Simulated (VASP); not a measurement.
Input:

```yaml
crystal:
  lattice:
    - [2.80717, 0.00000, 0.00000]
    - [0.00000, 2.80717, 0.00000]
    - [0.00000, 0.00000, 2.80717]
  atoms:
    - { symbol: Cr, position: [0.00000, 0.00000, 0.00000] }
    - { symbol: Cr, position: [0.50000, 0.50000, 0.50000] }
```

Level of theory: PBEsol GGA, VASP's PBE PAW potentials (set 64) (plane waves; VASP 6.6.1). Run with 480 eV cut-off, 12×12×12 Γ-centred mesh, first-order Methfessel-Paxton smearing of 0.10 eV, potentials Cr_pv.

Stress in GPa, positive for a compressed cell; the cube axes lie along x, y and z, and the ions stay on their sites.

| strain | σxx | σyy | σzz |
|---|---|---|---|
| none | 1.18 | 1.18 | 1.18 |
| εxx = +2.0 %, εyy = +2.0 %, εzz = +2.0 % | -13.95 | -13.95 | -13.95 |
| εxx = +0.5 %, εzz = +0.5 % | -2.24 | -0.42 | -2.24 |

Question: Fit C11 and C12 to these rows, and predict the stress for εxx = +4.0 %, εyy = +4.0 %, εzz = +4.0 %.

Answer: Least squares on Δσ_i = −C11 ε_i − C12 (ε_j + ε_k) over all components shown gives C11 = 496 GPa and C12 = 132 GPa, and so σxx, σyy, σzz = -29.17, -29.17, -29.17 GPa. The run gave -25.27, -25.27, -25.27 GPa; the difference holds the non-linear terms and numerical noise.

Left out are shears, moved atoms, failed runs and, from the fit, strains over 2.5 %.

The crystal is non-magnetic bcc Cr in its two-atom cubic cell. The run is not spin-polarised, so the antiferromagnetic order of real Cr, which would change the stresses and elastic constants, is left out.
